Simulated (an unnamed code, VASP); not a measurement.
# Cross-check of BAs (honeycomb BAs 5 layers, AA') between VASP and the unnamed code

Wanted: the spread between two codes on one cell, functional and k mesh. The cell is taken from a series of runs on this material, whose earlier steps may have relaxed, scaled, displaced or heated it; both programs get it as it stands.

Program: the unnamed code. Level of theory: plane waves, with VASP 6.6.1 beside it; PBE with D3(BJ). Results are calculated unless marked as measured.

## Step 1: Set-up

The cell holds 10 atoms: 5 As and 5 B. Its edges and angles: a = 3.370 Å, b = 3.370 Å, c = 33.827 Å, α = 90.0°, β = 90.0°, γ = 120.0°. Vacuum lies along c.

## Step 2: unnamed code: single point, PBE with D3(BJ)

The unnamed code runs on its default PAW (the set named soft_2) files.

A single point takes one fixed geometry, so differences don't come from the geometry; what else differs is listed under the comparison.

The input, input.yaml:

```yaml
crystal:
  lattice:
    - [3.3695742155, 0.0, 0.0]
    - [-1.6847871077, 2.9181368705, 0.0]
    - [0.0, 0.0, 33.8273904579]
  atoms:
    - { symbol: As, position: [0.6666666667, 0.3333333333, 0.2662691718] }
    - { symbol: B, position: [0.3333333333, 0.6666666667, 0.2660565855] }
    - { symbol: As, position: [0.3333333333, 0.6666666667, 0.3838153709] }
    - { symbol: B, position: [0.6666666667, 0.3333333333, 0.3837886988] }
    - { symbol: As, position: [0.6666666667, 0.3333333333, 0.5] }
    - { symbol: B, position: [0.3333333333, 0.6666666667, 0.5] }
    - { symbol: As, position: [0.3333333333, 0.6666666667, 0.6161846291] }
    - { symbol: B, position: [0.6666666667, 0.3333333333, 0.6162113012] }
    - { symbol: As, position: [0.6666666667, 0.3333333333, 0.7337308282] }
    - { symbol: B, position: [0.3333333333, 0.6666666667, 0.7339434145] }
kpoints:
  mp_grid: { grid: [18, 18, 1] }
  band_path:
    path: [[0, 0, 0], [0.5, 0, 0], [0.33333333, 0.33333333, 0], [0, 0, 0]]
    npoints: 16
hamiltonian:
  xc: pbe
  dispersion: d3bj
scf:
  occupations: { method: fermi_dirac, width: 0.02585 }
  convergence: { dr2_threshold: 1.0e-10 }
efield:
  axis: 3
  dipole_correction: true
  ramp_position: 0.97
  ramp_width: 0.06
  amplitude: 0
output:
  dos: { projected: true, e_range: [-6, 5] }
  write_potential: true
  write_density: true
  volumetric_format: npy
  elf: true
```

Run with:

```
$ dft run input.yaml --threads 4 --pin off --max-ram 8192MiB --backend cpu --events-out ev --progress --plain --runs-dir out
```

Numbers of over 12 decimals in the logs are rounded to 6 here.

The program printed:

```text
Engine: dft, aarch64-unknown-linux-gnu
Pseudopotentials: kind: paw
Pseudopotential: As, paw, valence charge 15, recommended cutoff 420 eV (normal), As.paw
Pseudopotential: B, paw, valence charge 3, recommended cutoff 420 eV (normal), B.paw
Functional definition: PBE
  parameter kappa = 0.804
  parameter beta = 0.066725
  exchange = pbe_x(kappa = kappa, mu = beta*pi^2/3)
  correlation = pbe_c(beta = beta)
Crystal: 10 atoms, lattice volume = 332.621 Å³
Basis set: ecut = 420 eV, 6569 PW (Γ)
Bands: 55, of which v1, the nominal top of the filled ones, is band 45 counted from 1 (44 counted from 0)
Symmetry: 6 space group operations
k-points: 37 of 324 (time reversal used)
Non-local potential: As, projectors of the file, l = 0: 2, l = 1: 2, l = 2: 3, l = 3: 1
Non-local potential: B, projectors of the file, l = 0: 2, l = 1: 2, l = 2: 1
PAW form: soft (Blöchl's): semilocal exchange-correlation on the pseudo side does not see the compensation charge
PAW one-centre angular grid: As, 590 points (default); XC on 64 Gauss nodes
PAW one-centre angular grid: B, 110 points (default); XC on 64 Gauss nodes
Initial density: superposition of atomic densities (neutral atoms: chi_scale 0, normalization atom), corrected by the library's trained network
Initial wavefunctions: pseudopotential atomic-orbital guess
Functional: x = pbe(κ = 0.804, μ = 0.219515), c = pbe(β = 0.066725)
SCF iter   1: F=—  HF=-25058.616440 eV  |F-HF|=—  |Δ(HF+E_count)|=         —  Δρ=1.88e-3  dr2=1.36e-2  ethr=1.77e-3  p=0.000 e·Å  D=9.43e-14 V/Å  ΔV_dip=-0.00 eV  dr2_dipole=1.23e-7  V_vac-E_F(+/−)=4.49/4.49 eV  ⟨swp⟩=8.2  Hψ=8673  notcnv=0
efield: sawtooth ramp at fractional position 0.9700 (set: `efield.ramp_position`, or a place that a band, a saddle search or an elastic batch's reference lends), width 0.0600; the density the first Hamiltonian is built on has a dipole p = 0.000 e·Å; the dipole correction subtracts the counter field D = 9.43e-14 V/Å, which shifts the + side's vacuum level by -0.00 eV against the − side's; the planar-averaged density in the ramp window peaks in size at 2.9e-5 e/Å³
preconditioner: auto → Resta (q_TF=auto, 2.194 Å⁻¹)  ε∞=2.8  [insulator: Δε(μ)=0.634 eV  Ē_g=9.618 eV  σ=0.026 eV  W_gap=1.00  n_scr=52 (ndim 8)  ℏωp=12.9 eV  f_vac=0.436  D(μ)=0.00/eV (n_scr^D=0)  ε∞_Penn≈2.8  vacuum switching on, ρ_ref=6.7e-3 e/Å³]
SCF iter   2: F=—  HF=-25058.617524 eV  |F-HF|=—  |Δ(HF+E_count)|=   1.08e-3  Δρ=7.99e-4  dr2=1.47e-3  ethr=1.51e-5  p=0.000 e·Å  D=6.65e-5 V/Å  ΔV_dip=-0.00 eV  dr2_dipole=2.26e-7  V_vac-E_F(+/−)=4.58/4.58 eV  ⟨swp⟩=2.8  Hψ=3717  notcnv=0  defer=130
SCF iter   3: F=—  HF=-25058.619042 eV  |F-HF|=—  |Δ(HF+E_count)|=   1.52e-3  Δρ=3.16e-4  dr2=2.90e-4  ethr=1.63e-6  p=-0.000 e·Å  D=-7.60e-5 V/Å  ΔV_dip=0.00 eV  dr2_dipole=3.60e-7  V_vac-E_F(+/−)=4.57/4.57 eV  ⟨swp⟩=3.1  Hψ=3615  notcnv=0  defer=130
SCF iter   4: F=—  HF=-25058.619338 eV  |F-HF|=—  |Δ(HF+E_count)|=   2.96e-4  Δρ=7.94e-5  dr2=3.39e-5  ethr=3.22e-7  p=0.000 e·Å  D=1.01e-4 V/Å  ΔV_dip=-0.00 eV  dr2_dipole=6.47e-7  V_vac-E_F(+/−)=4.58/4.58 eV  ⟨swp⟩=2.4  Hψ=3609  notcnv=0  defer=130
SCF iter   5: F=—  HF=-25058.619343 eV  |F-HF|=—  |Δ(HF+E_count)|=   4.70e-6  Δρ=2.27e-5  dr2=1.87e-6  ethr=3.77e-8  p=-0.000 e·Å  D=-6.08e-5 V/Å  ΔV_dip=0.00 eV  dr2_dipole=2.33e-7  V_vac-E_F(+/−)=4.58/4.58 eV  ⟨swp⟩=2.3  Hψ=3435  notcnv=0  defer=130
SCF iter   6: F=—  HF=-25058.619324 eV  |F-HF|=—  |Δ(HF+E_count)|=   1.81e-5  Δρ=7.92e-6  dr2=1.06e-6  ethr=2.08e-9  p=0.000 e·Å  D=9.85e-5 V/Å  ΔV_dip=-0.00 eV  dr2_dipole=6.11e-7  V_vac-E_F(+/−)=4.58/4.58 eV  ⟨swp⟩=2.0  Hψ=2675  notcnv=0  defer=130
SCF iter   7: F=—  HF=-25058.619325 eV  |F-HF|=—  |Δ(HF+E_count)|=   3.49e-7  Δρ=3.20e-6  dr2=1.18e-7  ethr=1.18e-9  p=-0.000 e·Å  D=-2.76e-5 V/Å  ΔV_dip=0.00 eV  dr2_dipole=4.83e-8  V_vac-E_F(+/−)=4.58/4.58 eV  ⟨swp⟩=2.0  Hψ=2375  notcnv=0  defer=130
SCF iter   8: F=—  HF=-25058.619325 eV  |F-HF|=—  |Δ(HF+E_count)|=   8.79e-9  Δρ=1.11e-6  dr2=6.53e-9  ethr=1.32e-10  p=-0.000 e·Å  D=-1.26e-6 V/Å  ΔV_dip=0.00 eV  dr2_dipole=1.16e-10  V_vac-E_F(+/−)=4.58/4.58 eV  ⟨swp⟩=2.0  Hψ=2429  notcnv=0  defer=130
SCF iter   9: F=—  HF=-25058.619325 eV  |F-HF|=—  |Δ(HF+E_count)|=   1.42e-8  Δρ=3.12e-7  dr2=7.19e-10  ethr=7.25e-12  p=-0.000 e·Å  D=-5.30e-7 V/Å  ΔV_dip=0.00 eV  dr2_dipole=1.34e-11  V_vac-E_F(+/−)=4.58/4.58 eV  ⟨swp⟩=2.0  Hψ=2640  notcnv=0  defer=130
SCF iter  10: F=—  HF=-25058.619325 eV  |F-HF|=—  |Δ(HF+E_count)|=  3.27e-10  Δρ=1.40e-7  dr2=1.37e-10  ethr=1.00e-12  p=0.000 e·Å  D=2.90e-8 V/Å  ΔV_dip=-0.00 eV  dr2_dipole=1.11e-13  V_vac-E_F(+/−)=4.58/4.58 eV  ⟨swp⟩=11.5  Hψ=7436  notcnv=0
SCF iter  11: F=-25058.619325 eV  HF=-25058.619325 eV  |F-HF|=1.82e-11  |Δ(HF+E_count)|=  7.28e-12  Δρ=5.56e-8  dr2=1.00e-11  ethr=1.00e-12  p=-0.000 e·Å  D=-2.08e-8 V/Å  ΔV_dip=0.00 eV  dr2_dipole=9.86e-15  V_vac-E_F(+/−)=4.58/4.58 eV  ⟨swp⟩=3.0  Hψ=5378  notcnv=0
SCF 1 converged in 11 iterations: F = -25058.619325 eV  dr2 = 1.00e-11
  greatest PAW one-centre occupation: 0.999 electrons in one spin orbital (limit 2), on the As atom at site 0 (counted from 0), in its partial waves of l = 2
NSCF: frozen V_eff on 49 k-points
efield: sawtooth ramp at fractional position 0.9700 (kept from the solve that this one continues, or follows in the run), width 0.0600; the density the first Hamiltonian is built on has a dipole p = -0.000 e·Å; the dipole correction subtracts the counter field D = -2.08e-8 V/Å, which shifts the + side's vacuum level by +0.00 eV against the − side's; the planar-averaged density in the ramp window peaks in size at 1.1e-7 e/Å³
WARN: The output density's exchange-correlation potential varies sharply where the density is thin. Do not read a vacuum level from v_tot or v_xc, or from such a field of the output density. On a cell that repeats whose density bears no net charge and no dipole along the vacuum's axis use v_es (v_loc + v_h of the components); under efield.dipole_correction with no amplitude use v_es + v_field, which holds any externa [...]
SCF converged after 11 iterations
Free energy (F): -25058.619325 eV
Harris-Foulkes:  -25058.619325 eV  (|F-HF|=1.82e-11)
Internal energy: -25058.619325 eV  (E = F + TS)
E sigma→0 (E₀):  -25058.619325 eV
Entropy (-TS):   -0.000000 eV (-0.000 meV/atom)
Fermi energy:    1.857015 eV
Dipole field:    D = 0.000000 V/Å  (p = 0.000000 e·Å, saw-weighted, corrected)
Work function:   Φ+ = 4.5815 eV   Φ− = 4.5815 eV
Levels:          The Fermi level and band energies are counted from a zero that moves with the ramp; work functions are not
--- Per-component energies (eV) ---
  E_band       = -1881.886421
  E_kinetic    = 749.713533
  E_local      = -87561.319459  (includes V_loc(G=0)·N_el)
  E_nonlocal   = -3287.667442
  E_hartree    = 43829.764586
  E_xc         = -549.998810
  E_vxc        = -578.225907  (∫ρ·V_xc dr)
  E_paw        = -9575.760315  (= ΣΔE_a)
  E_vpaw       = 1136.083213  (= ΣTr[D̂ρ^β])
  E_aug_tail   = 0.000020  (compensation charges beyond the density's cutoff)
  E_efield     = 0.000000  (sawtooth field / dipole correction)
  E_vefield    = 0.000000  (∫n·V_field dr)
  E_ewald      = 31338.721677
  E_disp       = -2.073115  (pairwise vdW)
  E_smearing   = -0.000000  (= −TS)
  E_closure    = -0.000000  (closes the sum)
  Σ components = -25058.619325   (vs F -25058.619325, Δ=0.00e0)
--- Band table (eV; the first three rows and the last of 37) ---
  k-point 0: bands = [... 41 lower, 0.0029, 0.0029, 0.0178, 0.0178, 5.1575, 5.2193, 5.2864, 5.3591, ... 6 higher]
  k-point 1: bands = [... 41 lower, -0.1387, -0.1136, -0.0952, -0.0798, 5.2108, 5.3470, 5.3922, 5.4349, ... 6 higher]
  k-point 2: bands = [... 41 lower, -0.4001, -0.3738, -0.3543, -0.3379, 5.3465, 5.3590, 5.4039, 5.4723, ... 6 higher]
  k-point 36: bands = [... 41 lower, 1.0952, 1.3223, 1.3334, 1.4882, 2.1994, 2.3667, 2.4099, 2.6922, ... 6 higher]
```

Run time: 40 s. Hardware: 4 threads of Arm Neoverse V2, shared host; peak memory 1.1 GiB.

## Step 3: VASP: single point, PBE with D3(BJ)

The same cell, functional, mesh and smearing now go to VASP, with its own data sets.

Lines of VASP's logs that name or quote its potential files are left out.

The input, INCAR:

```
SYSTEM = BAs
PREC = Accurate
ENCUT = 420
EDIFF = 1E-06
NELM = 120
ISMEAR = -1
SIGMA = 0.02585
LREAL = .FALSE.
ALGO = Normal
GGA = PE
IVDW = 12
NBANDS = 30
LORBIT = 11
LWAVE = .FALSE.
LCHARG = .FALSE.
ISIF = 2
LDIPOL = .TRUE.
IDIPOL = 3
DIPOL = 0.5 0.5 0.5
LVHAR = .TRUE.
LASPH = .TRUE.
GGA_COMPAT = .FALSE.
EFERMI = MIDGAP
NELMDL = -8
KPAR = 2
```

The input, POSCAR:

```
BAs
1.0
    3.3695742155      0.0000000000      0.0000000000
   -1.6847871077      2.9181368705      0.0000000000
    0.0000000000      0.0000000000     33.8273904579
As B
5 5
Direct
    0.6666666667      0.3333333333      0.2662691718
    0.3333333334      0.6666666666      0.3838153709
    0.6666666667      0.3333333333      0.5000000000
    0.3333333334      0.6666666666      0.6161846291
    0.6666666667      0.3333333333      0.7337308282
    0.3333333334      0.6666666666      0.2660565855
    0.6666666667      0.3333333333      0.3837886988
    0.3333333334      0.6666666666      0.5000000000
    0.6666666667      0.3333333333      0.6162113012
    0.3333333334      0.6666666666      0.7339434145
```

The input, KPOINTS:

```
Automatic mesh
0
Gamma
18 18 1
0 0 0
```

Potentials, in the order of the species: As and B (PBE family, release 64).

Run with:

```
$ mpirun -np 2 vasp_std
```

The program printed:

```text
[banner, memory and clock lines left out]
running    2 mpi-ranks, on    1 nodes
 distrk:  each k-point on    1 cores,    2 groups
 distr:  one band on    1 cores,    1 groups

 POSCAR found type information on POSCAR AsB
 POSCAR found :  2 types and      10 ions
 LDA part: xc-table for (Slater+PW92), standard interpolation
 POSCAR, INCAR and KPOINTS ok, starting setup
 FFT: planning ... GRIDC
 FFT: planning ... GRID_SOFT
 FFT: planning ... GRID
 WAVECAR not read
 entering main loop
       N       E                     dE             d eps       ncg     rms          rms(c)
DAV:   1     0.202442713872E+03    0.20244E+03   -0.13152E+04  2220   0.874E+02
DAV:   2    -0.351347249244E+02   -0.23758E+03   -0.22938E+03  3124   0.181E+02
DAV:   3    -0.559248710159E+02   -0.20790E+02   -0.20557E+02  2684   0.591E+01
DAV:   4    -0.564569352640E+02   -0.53206E+00   -0.53068E+00  2972   0.102E+01
DAV:   5    -0.564688656345E+02   -0.11930E-01   -0.11922E-01  2874   0.146E+00
DAV:   6    -0.564694052112E+02   -0.53958E-03   -0.53952E-03  3040   0.294E-01
DAV:   7    -0.564694262126E+02   -0.21001E-04   -0.21001E-04  2988   0.515E-02
DAV:   8    -0.564694270097E+02   -0.79709E-06   -0.79706E-06  2654   0.953E-03    0.112E+01
DAV:   9    -0.534095515176E+02    0.30599E+01   -0.11929E+01  2414   0.102E+01    0.567E+00
DAV:  10    -0.531090090851E+02    0.30054E+00   -0.67967E-01  2774   0.334E+00    0.246E+00
DAV:  11    -0.530271012323E+02    0.81908E-01   -0.21339E-01  2550   0.168E+00    0.478E-01
DAV:  12    -0.530286218992E+02   -0.15207E-02   -0.89495E-03  2988   0.387E-01    0.197E-01
DAV:  13    -0.530291201388E+02   -0.49824E-03   -0.41087E-03  2616   0.239E-01    0.672E-02
DAV:  14    -0.530290326636E+02    0.87475E-04   -0.67068E-04  2878   0.990E-02    0.470E-02
[...]
DAV:  19    -0.530298988930E+02   -0.15588E-04   -0.29642E-06  2612   0.724E-03    0.527E-03
DAV:  20    -0.530299264686E+02   -0.27576E-04   -0.13004E-06  1972   0.499E-03    0.296E-03
DAV:  21    -0.530299428580E+02   -0.16389E-04   -0.32036E-06  2156   0.545E-03    0.290E-03
DAV:  22    -0.530299519453E+02   -0.90872E-05   -0.36427E-07  1728   0.274E-03    0.955E-04
DAV:  23    -0.530299642663E+02   -0.12321E-04   -0.77945E-07  2030   0.294E-03    0.192E-03
DAV:  24    -0.530299677095E+02   -0.34432E-05   -0.86506E-08  1646   0.154E-03    0.692E-04
DAV:  25    -0.530299710333E+02   -0.33238E-05   -0.95846E-08  1684   0.133E-03    0.606E-04
DAV:  26    -0.530299718017E+02   -0.76841E-06   -0.22987E-08  1536   0.737E-04
   1 F= -.55102795E+02 E0= -.55102795E+02  d E =-.193224E-06
```

OUTCAR, selected parts (step 3):

```text
ion  position               nearest neighbor table
   1  0.667  0.333  0.266-   6 1.95   6 1.95   6 1.95
   2  0.333  0.667  0.384-   7 1.95   7 1.95   7 1.95
   3  0.667  0.333  0.500-   8 1.95   8 1.95   8 1.95
   4  0.333  0.667  0.616-   9 1.95   9 1.95   9 1.95
   5  0.667  0.333  0.734-  10 1.95  10 1.95  10 1.95
   6  0.333  0.667  0.266-   1 1.95   1 1.95   1 1.95
   7  0.667  0.333  0.384-   2 1.95   2 1.95   2 1.95
   8  0.333  0.667  0.500-   3 1.95   3 1.95   3 1.95
   9  0.667  0.333  0.616-   4 1.95   4 1.95   4 1.95
  10  0.333  0.667  0.734-   5 1.95   5 1.95   5 1.95

  LATTYP: Found a hexagonal cell.
 ALAT       =     3.3695742155
 C/A-ratio  =    10.0390697146

 Subroutine GETGRP returns: Found 12 space group operations
 (whereof 12 operations were pure point group operations)

The static configuration has the point symmetry D_3h.

 Found     37 irreducible k-points:

   k-points           NKPTS =     37   k-points in BZ     NKDIM =     37   number of bands    NBANDS=     30

   dimension x,y,z NGX =    24 NGY =   24 NGZ =  240
   dimension x,y,z NGXF=    48 NGYF=   48 NGZF=  480

   ENCUT  =  420.0 eV  30.87 Ry    5.56 a.u.   5.63  5.63 56.53*2*pi/ulx,y,z

   NELECT =      40.0000    total number of electrons

 k-points in reciprocal lattice and weights: Automatic mesh
   0.00000000  0.00000000  0.00000000       0.003
   0.05555556 -0.00000000  0.00000000       0.019
   0.11111111 -0.00000000  0.00000000       0.019
   0.16666667 -0.00000000  0.00000000       0.019
   0.22222222 -0.00000000  0.00000000       0.019
   0.27777778  0.00000000  0.00000000       0.019
   0.33333333 -0.00000000  0.00000000       0.019
   0.38888889 -0.00000000  0.00000000       0.019
   0.44444444 -0.00000000  0.00000000       0.019
[...]
0.33333333  0.27777778  0.00000000       0.037
   0.33333333  0.33333333  0.00000000       0.006

 dipolmoment           0.000000      0.000000      0.000000 electrons x Angstroem

 average (electrostatic) potential at core
       1 -55.0889       2 -55.0824       3 -55.0776       4 -55.0824       5 -55.0889
       6 -33.6280       7 -33.6481       8 -33.6451       9 -33.6481      10 -33.6280

 E-fermi :  -0.1926

 k-point     1 :       0.0000    0.0000    0.0000
  band No.  band energies     occupation
    ...
     16      -2.0553      2.00000
     17      -2.0373      2.00000
     18      -2.0373      2.00000
     19      -2.0223      2.00000
     20      -2.0223      2.00000
     21       3.1032      0.00000
     22       3.1847      0.00000
     23       3.2491      0.00000
     24       3.3114      0.00000
     25       3.3534      0.00000
    ...

 k-point     2 :       0.0556   -0.0000    0.0000
  band No.  band energies     occupation
    ...
     16      -2.1997      2.00000
     17      -2.1794      2.00000
     18      -2.1542      2.00000
     19      -2.1357      2.00000
     20      -2.1202      2.00000
     21       3.1562      0.00000
     22       3.3100      0.00000
     23       3.3462      0.00000
     24       3.3918      0.00000
     25       3.4528      0.00000
    ...

 k-point     3 :       0.1111   -0.0000    0.0000
  band No.  band energies     occupation
    ...
     16      -2.4627      2.00000
     17      -2.4415      2.00000
     18      -2.4151      2.00000
     19      -2.3954      2.00000
     20      -2.3789      2.00000
     21       3.2937      0.00000
     22       3.3133      0.00000
     23       3.3597      0.00000
     24       3.4278      0.00000
     25       3.4432      0.00000
    ...

 Edisp (eV)   -2.07282

  Total       1.00380     1.00380    -0.02230     0.00000     0.00000     0.00000
  in kB       4.83515     4.83515    -0.10744     0.00000     0.00000     0.00000
  external pressure =        3.19 kB  Pullay stress =        0.00 kB

  energy-cutoff  :      420.00
  volume of cell :      332.62
      direct lattice vectors                 reciprocal lattice vectors
     3.369574216  0.000000000  0.000000000     0.296773401  0.171342203  0.000000000
    -1.684787108  2.918136871  0.000000000     0.000000000  0.342684406  0.000000000
     0.000000000  0.000000000 33.827390458     0.000000000  0.000000000  0.029561843

 POSITION                                       TOTAL-FORCE (eV/Angst)
 -----------------------------------------------------------------------------------
      1.68479      0.97271      9.00719        -0.000000      0.000000     -0.000016
      0.00000      1.94542     12.98347         0.000000      0.000000      0.000790
      1.68479      0.97271     16.91370         0.000000     -0.000000      0.000000
      0.00000      1.94542     20.84392         0.000000      0.000000     -0.000790
      1.68479      0.97271     24.82020        -0.000000      0.000000      0.000016
      0.00000      1.94542      9.00000         0.000000      0.000000     -0.000866
      1.68479      0.97271     12.98257        -0.000000     -0.000000     -0.000290
      0.00000      1.94542     16.91370        -0.000000      0.000000      0.000000
      1.68479      0.97271     20.84482        -0.000000      0.000000      0.000290
      0.00000      1.94542     24.82739         0.000000     -0.000000      0.000866
 -----------------------------------------------------------------------------------
    total drift:                                0.000000     -0.000000      0.000000

  FREE ENERGIE OF THE ION-ELECTRON SYSTEM (eV)
  ---------------------------------------------------
  free  energy   TOTEN  =       -55.1027952453 eV

  energy  without entropy=      -55.1027950521  energy(sigma->0) =      -55.10279515

 vacuum level on the upper side and lower side of the slab         4.387         4.387

 total charge
# of ion       s       p       d       tot
------------------------------------------
    1        1.167   1.720   0.073   2.960
    2        1.167   1.722   0.073   2.962
    3        1.167   1.722   0.073   2.962
    4        1.167   1.722   0.073   2.962
    5        1.167   1.720   0.073   2.960
    6        0.685   1.167   0.000   1.851
    7        0.686   1.165   0.000   1.851
    8        0.686   1.165   0.000   1.851
    9        0.686   1.165   0.000   1.851
   10        0.685   1.167   0.000   1.851
--------------------------------------------------
tot          9.260  14.436   0.363  24.059

[... 3 further parts left out ...]
```

## Step 4: Comparison

Known differences besides the potentials themselves: the data sets hold 90 valence electrons in the unnamed code (on its default PAW (the set named soft_2) files) and 40 in VASP. Total energies have different zeros and are not compared.

The two programs side by side:

```tsv
quantity	unnamed code	VASP	difference
gap on the k mesh (eV)	0.683	0.673	+0.010
```

A gap on the mesh is an upper bound, since the band edges may lie between its points. Where the cell holds vacuum, a pressure given here is an average over it and none of the material.

## Step 5: Results

```yaml
difference_in_gap_on_the_k_mesh_single_point_pbe_with_d3_bj: 0.0099 eV
```

**Reading.** The difference in gap on the k mesh is 0.0099 eV (single point, PBE with D3(BJ)), within the 0.08 eV picked in this series as the mark of a large difference. The data sets hold unlike numbers of valence electrons (90 in the unnamed code and 40 in VASP), so part of the differences may come from the potentials. Such differences can come from data sets, numerical settings and the points named under the comparisons, not from the functional's error against experiment.

[Lines on the potential files, build, host, timing and source positions are cut from VASP's logs without a mark.]

[Logs are printed without paths, hosts, clocks, repeated set-up lines and the standing remarks that a program may print on its own settings, such as how far it seeks lower states.]

[Hosts, paths, dates, database ids (printed as entryN), source tags and the programs' standing remarks are cut or masked in the printed files.]

[VASP runs that did not converge can be left out without a line of their own.]
